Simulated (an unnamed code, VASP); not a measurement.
# TeWSe: VASP beside the unnamed code, part 2 of 2

Aim: how closely do two programs agree when they are given the same cell, functional and k mesh?  The structure shown is the end of the VASP relaxation below.

VASP 6.6.1 and the unnamed code.

So far: The structure; VASP: relaxation, PBE; the unnamed code: single point, PBE; Differences; Further runs.

### Step 6. VASP: band structure, PBE

Level of this step: PBE, no spin polarisation; plane waves and PAW (W_sv_GW, Se_GW, Te_GW) (VASP).

The same path points are solved in both programs, so levels can be compared one by one.

INCAR

```
SYSTEM = TeWSe
PREC = Accurate
ENCUT = 340
EDIFF = 1E-08
NELM = 100
ISMEAR = 0
SIGMA = 0.01
LREAL = .FALSE.
ALGO = Normal
GGA = PE
NBANDS = 19
LASPH = .TRUE.
LORBIT = 11
LWAVE = .TRUE.
LCHARG = .FALSE.
KPAR = 8
```

POSCAR

```
TeWSe
1.0
    3.9268812750      0.0000000000      0.0000000000
   -1.9634406375      3.4007789418      0.0000000000
    0.0000000000      0.0000000000     12.0000000000
W Se Te
1 1 1
Direct
    0.3333333333      0.6666666667      0.5067845255
    0.6666666667      0.3333333333      0.6287504953
    0.6666666667      0.3333333333      0.3644649792
```

KPOINTS

```
Automatic mesh
0
Gamma
9 9 1
0 0 0
```

KPOINTS_OPT

```
Line mode
12
Line-mode
Reciprocal
  0.00000000   0.00000000   0.00000000 GAMMA
  0.50000000   0.00000000   0.00000000 M

  0.50000000   0.00000000   0.00000000 M
  0.33333333   0.33333333   0.00000000 K

  0.33333333   0.33333333   0.00000000 K
  0.00000000   0.00000000   0.00000000 GAMMA

  0.00000000   0.00000000   0.00000000 GAMMA
  0.00000000   0.00000000   0.50000000 A

  0.00000000   0.00000000   0.50000000 A
  0.50000000   0.00000000   0.50000000 L

  0.50000000   0.00000000   0.50000000 L
  0.33333333   0.33333333   0.50000000 H

  0.33333333   0.33333333   0.50000000 H
  0.00000000   0.00000000   0.50000000 A

  0.50000000   0.00000000   0.50000000 L
  0.50000000   0.00000000   0.00000000 M

  0.33333333   0.33333333   0.00000000 K
  0.33333333   0.33333333   0.50000000 H
```

The projector-augmented-wave data sets are W_sv_GW, Se_GW and Te_GW (PBE family, release 64).

Run with:

```console
$ mpirun -np 8 vasp_std
```

Numbers of over 12 decimals in the logs are rounded to 6 here.

The program printed:

```text
[banner, memory and clock lines left out]
running    8 mpi-ranks, on    1 nodes
[...]
[... a notice as in an earlier step ...]

 LDA part: xc-table for (Slater+PW92), standard interpolation
 POSCAR, INCAR and KPOINTS ok, starting setup
[...]
entering main loop
       N       E                     dE             d eps       ncg     rms          rms(c)
DAV:   1     0.162048549819E+03    0.16205E+03   -0.10867E+04   616   0.800E+02
DAV:   2    -0.128098694843E+02   -0.17486E+03   -0.17232E+03   693   0.232E+02
DAV:   3    -0.240350460822E+02   -0.11225E+02   -0.11148E+02   671   0.608E+01
DAV:   4    -0.242508396837E+02   -0.21579E+00   -0.21438E+00   642   0.851E+00
[...]
DAV:  22    -0.212956140538E+02   -0.29451E-06   -0.65746E-08   577   0.119E-03    0.151E-03
DAV:  23    -0.212956141009E+02   -0.47119E-07   -0.20096E-08   496   0.633E-04    0.128E-03
DAV:  24    -0.212956141076E+02   -0.67212E-08   -0.19883E-09   382   0.244E-04
   1 F= -.21295614E+02 E0= -.21295483E+02  d E =-.261735E-03
 Start KPOINTS_OPT (optional k-point list driver)
k-point batch [1-12\108]
       N       E                     dE             ncg
DAV:   1    -0.321632465292E+04   -0.71024E+04      632
DAV:   2    -0.531967701228E+04   -0.21034E+04      728
DAV:   3    -0.546986186739E+04   -0.15018E+03      615
DAV:   4    -0.547421755757E+04   -0.43557E+01      612
[...]
DAV:   8    -0.547434603699E+04   -0.12358E-05      727
DAV:   9    -0.547434603704E+04   -0.41869E-07      541
DAV:  10    -0.547434603704E+04   -0.37680E-08      519
[...]
k-point batch [97-108\108]
       N       E                     dE             ncg
DAV:   1    -0.355470931221E+04   -0.12138E+05      648
DAV:   2    -0.541463713543E+04   -0.18599E+04      734
DAV:   3    -0.552266397316E+04   -0.10803E+03      637
DAV:   4    -0.552588839672E+04   -0.32244E+01      581
[...]
DAV:   8    -0.552596051845E+04   -0.57554E-06      646
DAV:   9    -0.552596051846E+04   -0.15931E-07      542
DAV:  10    -0.552596051847E+04   -0.12460E-08      495
 writing wavefunctions
```

Parts of OUTCAR (step 6):

```text
  Total       -9.0863992     -9.0863992     -0.3978341      0.0000000      0.0000000      0.0000000
  in kB      -90.8437334    -90.8437334     -3.9774544      0.0000000      0.0000000      0.0000000
  external PRESSURE =     -61.8883071 kB  Pullay stress =       0.0000000 kB

 POSITION                                       TOTAL-FORCE (eV/Angst)
 -----------------------------------------------------------------------------------
     -0.00000      2.26719      6.08141         0.000000     -0.000000     -0.029329
      1.96344      1.13359      7.54501        -0.000000     -0.000000      0.091304
      1.96344      1.13359      4.37358        -0.000000      0.000000     -0.061975
 -----------------------------------------------------------------------------------
    total drift:                                0.000002     -0.000001      0.000125

  FREE ENERGIE OF THE ION-ELECTRON SYSTEM (eV)
  ---------------------------------------------------
  free  energy   TOTEN  =       -21.2956141076 eV

  energy  without entropy=      -21.2953523724  energy(sigma->0) =      -21.29548324

[... 3 further parts left out ...]
[key lines of the parts left out:]
E-fermi :   0.4834
```

### Step 7. The unnamed code: band structure, PBE

The same cell, functional, mesh and smearing now go to the unnamed code, which takes its cutoff from its data sets.

input.yaml

```yaml
crystal:
  lattice:
    - [3.926881275, 0.0, 0.0]
    - [-1.9634406375, 3.4007789418, 0.0]
    - [0.0, 0.0, 12.0]
  atoms:
    - { symbol: W, position: [0.3333333333, 0.6666666667, 0.5067845255] }
    - { symbol: Se, position: [0.6666666667, 0.3333333333, 0.6287504953] }
    - { symbol: Te, position: [0.6666666667, 0.3333333333, 0.3644649792] }
hamiltonian:
  xc: pbe
  pseudopotentials: { kind: paw }
kpoints:
  mp_grid: { grid: [9, 9, 1] }
  band_path:
    path:
      - [0.0, 0.0, 0.0]
      - [0.13636, 0.0, 0.0]
      - [0.31818, 0.0, 0.0]
      - [0.5, 0.0, 0.0]
      - [0.4697, 0.06061, 0.0]
      - [0.40909, 0.18182, 0.0]
      - [0.34848, 0.30303, 0.0]
      - [0.30303, 0.30303, 0.0]
      - [0.18182, 0.18182, 0.0]
      - [0.06061, 0.06061, 0.0]
      - [0.0, 0.0, 0.0]
      - [0.0, 0.0, 0.18182]
      - [0.0, 0.0, 0.36364]
      - [0.0, 0.0, 0.5]
      - [0.13636, 0.0, 0.5]
      - [0.31818, 0.0, 0.5]
      - [0.5, 0.0, 0.5]
      - [0.4697, 0.06061, 0.5]
      - [0.40909, 0.18182, 0.5]
      - [0.34848, 0.30303, 0.5]
      - [0.30303, 0.30303, 0.5]
      - [0.18182, 0.18182, 0.5]
      - [0.06061, 0.06061, 0.5]
      - [0.5, 0.0, 0.5]
      - [0.5, 0.0, 0.31818]
      - [0.5, 0.0, 0.13636]
      - [0.5, 0.0, 0.0]
      - [0.33333, 0.33333, 0.13636]
      - [0.33333, 0.33333, 0.31818]
      - [0.33333, 0.33333, 0.5]
    npoints: 1
scf:
  occupations: { method: gaussian, width: 0.01 }
  n_extra_bands: 7
output:
  forces: true
  eigenvalues: true
  write_density: true
  write_potential: true
  elf: true
  volumetric_format: npy
```

Run with:

```console
$ dft run input.yaml --threads 2 --pin off --max-ram 4608MiB --backend cpu --events-out ev --progress --plain --runs-dir out
```

The program printed:

```text
[...]
Crystal: 3 atoms, lattice volume = 160.253 Å³
Basis set: ecut = 420 eV, 3173 PW (Γ), exchange–correlation on 54×54×162 points (8 copies of the dense FFT grid, shifted against one another)
Bands: 30, of which v1, the nominal top of the filled ones, is band 23 counted from 1 (22 counted from 0)
Symmetry: 6 space group operations
[...]
k-points: 12 of 81 (time reversal used)
[...]
max |Σ_I F_I| component: 1.62e-5 eV/Å
--- Band table (eV; the first three rows and the last of 12) ---
  k-point 0: bands = [... 19 lower, 0.9132, 0.9132, 1.7066, 2.9751, 4.4606, 4.4606, 4.9267, 4.9267, ... 3 higher]
  k-point 1: bands = [... 19 lower, 0.6080, 0.7676, 1.8233, 2.7792, 4.2606, 4.5606, 4.6158, 4.8234, ... 3 higher]
  k-point 2: bands = [... 19 lower, -0.0170, 0.5169, 1.7960, 2.3062, 4.1670, 4.1853, 4.4135, 5.1855, ... 3 higher]
  k-point 11: bands = [... 19 lower, -0.8862, 0.0167, 1.3332, 2.1002, 2.6992, 4.4179, 5.2033, 5.5443, ... 3 higher]
[key lines of the parts left out:]
SCF converged after 9 iterations
Free energy (F): -22833.495573 eV
Fermi energy:    2.786073 eV
```

The job ended after 13 s (2 threads of Arm Neoverse N1, shared host; peak memory 0.42 GiB; 24 s of CPU time).

### Step 8. Comparison

What differs besides the data sets and the points named for the pairs above, as far as they apply: the data sets hold 46 valence electrons in the unnamed code (default PAW (the set named soft_2) files) and 26 in VASP; the cutoff is 420 eV in the unnamed code and 340 eV in VASP. Total energies have different zeros and are not compared.

Forces (eV/Å; atoms numbered as in POSCAR):

```tsv
atom	unnamed code x, y, z	VASP x, y, z
W1	0.000, 0.000, -0.016	0.000, 0.000, -0.029
Se2	0.000, 0.000, 0.089	0.000, 0.000, 0.091
Te3	0.000, 0.000, -0.073	0.000, 0.000, -0.062
```

The forces differ by 5.7 meV/Å r.m.s., which is 15.0 % of the r.m.s. force of 0.04 eV/Å (both taken over all components). Levels from 3 eV below to 2 eV above the Fermi level differ by 4 meV r.m.s. and 8 meV at most; each VASP level is matched to the nearest of the unnamed code, which flatters the figure a little.

### Step 9. Summary of results

| Property | Result |
| --- | --- |
| r.m.s. force difference (single point, PBE) | 28 meV/Å |
| r.m.s. difference of levels near the Fermi level (band structure, PBE) | 3.5 meV |

**Reading.** The r.m.s. force difference is 28 meV/Å (single point, PBE), beyond the 12 meV/Å picked in this series as the mark of a large difference. For single point, PBE: no further run halves the r.m.s. force difference; only the unnamed code's side was varied, and the unnamed code's runs with other potentials lie closer to each other than to VASP, which for this quantity points to VASP's side; this was not tested here. How closely two codes agree says nothing of how well the functional describes the real material.

[Lines on the potential files, build, host, timing and source positions are cut from VASP's logs without a mark.]

[Logs are printed without paths, hosts, clocks, repeated set-up lines and the standing remarks that a program may print on its own settings, such as how far it seeks lower states.]

[Hosts, paths, dates, database ids (printed as entryN), source tags and the programs' standing remarks are cut or masked in the printed files.]
